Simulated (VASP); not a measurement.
Level of theory: PBE GGA, VASP's PBE PAW potentials (set 64) (plane waves; VASP).

VASP input:

### POSCAR
```
CdF2(111) slab
1
    3.8811511408    -0.0000000000    -0.0000000000
   -1.9405755704     3.3611746513     0.0000000000
    0.0000000000     0.0000000000    31.1196182076
F Cd
10 5
Direct
  0.0000000000   0.0000000000   0.2708800000
  0.6666670000   0.3333330000   0.3727110000
  0.3333330000   0.6666670000   0.3217950000
  0.3333330000   0.6666670000   0.4745420000
  0.0000000000   0.0000000000   0.4236270000
  0.0000000000   0.0000000000   0.5763730000
  0.6666670000   0.3333330000   0.5254580000
  0.6666670000   0.3333330000   0.6782050000
  0.3333330000   0.6666670000   0.6272890000
  0.0000000000   0.0000000000   0.7291200000
  0.6666670000   0.3333330000   0.2963380000
  0.3333330000   0.6666670000   0.3981690000
  0.0000000000   0.0000000000   0.5000000000
  0.6666670000   0.3333330000   0.6018310000
  0.3333330000   0.6666670000   0.7036620000
```

INCAR:
```
DIPOL = 0.5 0.5 0.5
ISIF = 2   # forces and stress, cell fixed
EDIFFG = -0.03   # ionic stop
GGA = PE   # PBE
IDIPOL = 3
NELMIN = 4
PREC = Normal
LASPH = T   # aspherical one-centre terms
IBRION = 2   # conjugate gradients
ALGO = Normal   # blocked Davidson
SYSTEM = CdF2(111) slab
EDIFF = 1E-5
SIGMA = 0.05   # width (eV)
ENCUT = 450
LDIPOL = T
LWAVE = T
LMAXMIX = 4   # l cut-off of mixed one-centre charges
ISMEAR = 0   # Gaussian
NELM = 100   # most electronic steps
LREAL = F
NSW = 50
LCHARG = F
```

### KPOINTS
```
Automatic
0
Gamma
6 6 1
0 0 0
```

POTCAR, in this order: F Cd (PBE.64 set). Program: vasp_std.

At this cut-off the stress carries a Pulay error, which pulls relaxed volumes low.

**Question.** Predict the energy per atom (σ→0).

**Answer.** 
The energy per atom (σ→0) is -3.604 eV/atom.

**OSZICAR**
```
...
DAV:   4    -0.540568886430E+02    0.27229E-05   -0.36532E-06   714   0.398E-02
   4 F= -.54056889E+02 E0= -.54056889E+02  d E =-.380744E-03
       N       E                     dE             d eps       ncg     rms          rms(c)
DAV:   1    -0.540568183541E+02    0.73012E-04   -0.54632E-02  1122   0.969E-01    0.301E-02
DAV:   2    -0.540568910809E+02   -0.72727E-04   -0.86856E-04  1186   0.121E-01    0.127E-02
DAV:   3    -0.540568864553E+02    0.46256E-05   -0.79138E-06   738   0.291E-02    0.927E-03
DAV:   4    -0.540568788704E+02    0.75849E-05   -0.40829E-06   700   0.477E-02
   5 F= -.54056879E+02 E0= -.54056879E+02  d E =-.370971E-03
```

The cell is a thin slab with vacuum, built from CdF2 (fluorite): (111) face.
